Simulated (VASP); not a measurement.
Calculation: LDA (Ceperley-Alder, Perdew-Zunger), VASP's LDA PAW potentials (set 64) (plane waves; VASP).

Input for VASP

KPOINTS_OPT:
```
k-points along high-symmetry lines
15
Line-mode
Reciprocal
  0.000000   0.000000   0.000000 ! GAMMA
  0.500000   0.500000   0.000000 ! S

  0.000000   0.000000   0.000000 ! GAMMA
  0.000000   0.000000   0.500000 ! Z

  0.000000   0.000000   0.000000 ! GAMMA
  0.500000   0.000000   0.000000 ! X

  0.000000   0.000000   0.000000 ! GAMMA
  0.000000   0.500000   0.000000 ! Y

  0.000000   0.000000   0.000000 ! GAMMA
  0.500000   0.000000   0.500000 ! U

  0.000000   0.000000   0.000000 ! GAMMA
  0.000000   0.500000   0.500000 ! T

  0.500000   0.500000   0.000000 ! S
  0.500000   0.500000   0.500000 ! R

  0.000000   0.000000   0.500000 ! Z
  0.500000   0.500000   0.500000 ! R
```

KPOINTS:
```
kpoints
0
gamma
 4 5 5
0 0 0
```

**POSCAR**
```
Sn
1
    6.5053224041     0.0000000000     0.0000000000
    0.0000000000     4.7074163631     0.0000000000
    0.0000000000     0.0000000000     4.5478882461
Sn
4
Direct
  0.9968393537   0.0000000000   0.0000000000
  0.2531606463   0.0000000000   0.5000000000
  0.4968393537   0.5000000000   0.5000000000
  0.7531606463   0.5000000000   0.0000000000
```

### INCAR
```
# general
SYSTEM  = Sn
PREC    = Accurate
ENCUT   = 400   # plane-wave cut-off (eV)
LREAL   = .FALSE.   # projection in real space or not
LASPH   = .TRUE.   # aspherical one-centre terms

# electronic loop
EDIFF   = 1E-6
NELM    = 100   # most electronic steps
ALGO    = Normal
LMAXMIX = 4

# smearing
ISMEAR  = 0   # Gaussian
SIGMA   = 0.05

# ions
ISIF    = 2   # forces and stress, cell fixed

# output
LWAVE   = .TRUE.
LCHARG  = .FALSE.
LORBIT  = 11   # lm-projected
```

POTCAR, in this order: Sn_d (LDA.64 set). Program: vasp_std.

The run wrote:

File OUTCAR:
```
 ion  position               nearest neighbor table
   1  0.997  0.000  0.000-   2 2.82   2 2.82   4 2.84   4 2.84
   2  0.253  0.000  0.500-   1 2.82   1 2.82   3 2.84   3 2.84
   3  0.497  0.500  0.500-   4 2.82   4 2.82   2 2.84   2 2.84
   4  0.753  0.500  0.000-   3 2.82   3 2.82   1 2.84   1 2.84
  LATTYP: Found a simple orthorhombic cell.
 ALAT       =     4.5478882461
 B/A-ratio  =     1.0350774048
 C/A-ratio  =     1.4304050698
 Subroutine PRICEL returns following result:
  LATTYP: Found a body centered orthorhombic cell.
 ALAT       =     4.5478882461
 B/A-ratio  =     1.0350774048
 C/A-ratio  =     1.4304050698
 Subroutine GETGRP returns: Found  8 space group operations
The static configuration has the point symmetry C_2v.
 The point group associated with its full space group is D_2h.
The dynamic configuration has the point symmetry C_2v.
 Subroutine INISYM returns: Found  8 space group operations
 Subroutine IBZKPT returns following result:
 Found     27 irreducible k-points:

 Following reciprocal coordinates:
            Coordinates               Weight
  0.000000  0.000000  0.000000      1.000000
  0.250000  0.000000  0.000000      2.000000
  0.500000  0.000000  0.000000      1.000000
  0.000000  0.200000  0.000000      2.000000
  0.250000  0.200000  0.000000      4.000000
  0.500000  0.200000  0.000000      2.000000
  0.000000  0.400000  0.000000      2.000000
  0.250000  0.400000  0.000000      4.000000
  0.500000  0.400000  0.000000      2.000000
  0.000000  0.000000  0.200000      2.000000
  0.250000  0.000000  0.200000      4.000000
  0.500000  0.000000  0.200000      2.000000
  0.000000  0.200000  0.200000      4.000000
  0.250000  0.200000  0.200000      8.000000
  0.500000  0.200000  0.200000      4.000000
  0.000000  0.400000  0.200000      4.000000
...
```

### OSZICAR
```
       N       E                     dE             d eps       ncg     rms          rms(c)
DAV:   1     0.508172507986E+03    0.50817E+03   -0.25468E+04  1798   0.211E+03
DAV:   2     0.472868747453E+02   -0.46089E+03   -0.45703E+03  1790   0.531E+02
DAV:   3    -0.155175679280E+02   -0.62804E+02   -0.62203E+02  2118   0.193E+02
DAV:   4    -0.179717632434E+02   -0.24542E+01   -0.24514E+01  1969   0.446E+01
DAV:   5    -0.180542576194E+02   -0.82494E-01   -0.82489E-01  2745   0.773E+00    0.452E+00
DAV:   6    -0.178896951721E+02    0.16456E+00   -0.88401E-02  2132   0.277E+00    0.260E+00
DAV:   7    -0.178066794225E+02    0.83016E-01   -0.15563E-01  1888   0.273E+00    0.209E-01
DAV:   8    -0.178079830538E+02   -0.13036E-02   -0.12718E-02  2152   0.109E+00    0.883E-02
DAV:   9    -0.178081715499E+02   -0.18850E-03   -0.57332E-04  2584   0.138E-01    0.361E-02
DAV:  10    -0.178081697440E+02    0.18059E-05   -0.52769E-05  2153   0.583E-02    0.781E-03
DAV:  11    -0.178081704688E+02   -0.72477E-06   -0.51626E-06  1634   0.135E-02
   1 F= -.17808170E+02 E0= -.17807620E+02  d E =-.110102E-02
       N       E                     dE             ncg
       N       E                     dE             ncg
       N       E                     dE             ncg
       N       E                     dE             ncg
       N       E                     dE             ncg
```

OUTCAR:
```
------------------------ aborting loop because EDIFF is reached ----------------------------------------
  FORCE on cell =-STRESS in cart. coord.  units (eV):
  Direction    XX          YY          ZZ          XY          YZ          ZX
  --------------------------------------------------------------------------------------
  Total       -1.1883099     -1.5880604      0.0083068      0.0000000      0.0000000      0.0000000
  in kB      -13.6703319    -18.2690669      0.0955611      0.0000000      0.0000000      0.0000000
  external PRESSURE =     -10.6146126 kB  Pullay stress =       0.0000000 kB
  volume of cell :      139.27
      direct lattice vectors                 reciprocal lattice vectors
     6.505322404  0.000000000  0.000000000     0.153720283  0.000000000  0.000000000
     0.000000000  4.707416363  0.000000000     0.000000000  0.212430752  0.000000000
     0.000000000  0.000000000  4.547888246     0.000000000  0.000000000  0.219882272
 POSITION                                       TOTAL-FORCE (eV/Angst)
 -----------------------------------------------------------------------------------
      6.48476      0.00000      0.00000         0.003252     -0.000000      0.000000
      1.64689      0.00000      2.27394        -0.003252      0.000000     -0.000000
      3.23210      2.35371      2.27394         0.003252     -0.000000      0.000000
      4.89955      2.35371      0.00000        -0.003252      0.000000     -0.000000
 -----------------------------------------------------------------------------------
    total drift:                                0.000000      0.000000      0.000000
  FREE ENERGIE OF THE ION-ELECTRON SYSTEM (eV)
  ---------------------------------------------------
  free  energy   TOTEN  =       -17.8081704688 eV

  energy  without entropy=      -17.8070694478  energy(sigma->0) =      -17.80761996

 total charge

# of ion       s       p       d       tot
------------------------------------------
    1        1.179   1.199   9.965  12.343
    2        1.179   1.199   9.965  12.343
    3        1.179   1.199   9.965  12.343
    4        1.179   1.199   9.965  12.343
--------------------------------------------------
tot          4.718   4.796  39.859  49.373
```
(Selected blocks of OUTCAR.)

The compound is Sn in the diamond structure, grey tin, stable below 13 °C. This cell is a bulk model, without vacuum, of a strained (110) film: the first two axes lie in the plane and are held, and the third is the normal, along which the stress is almost zero. Against cubic grey tin the in-plane strain is unequal, with the second axis stretched more than the first.
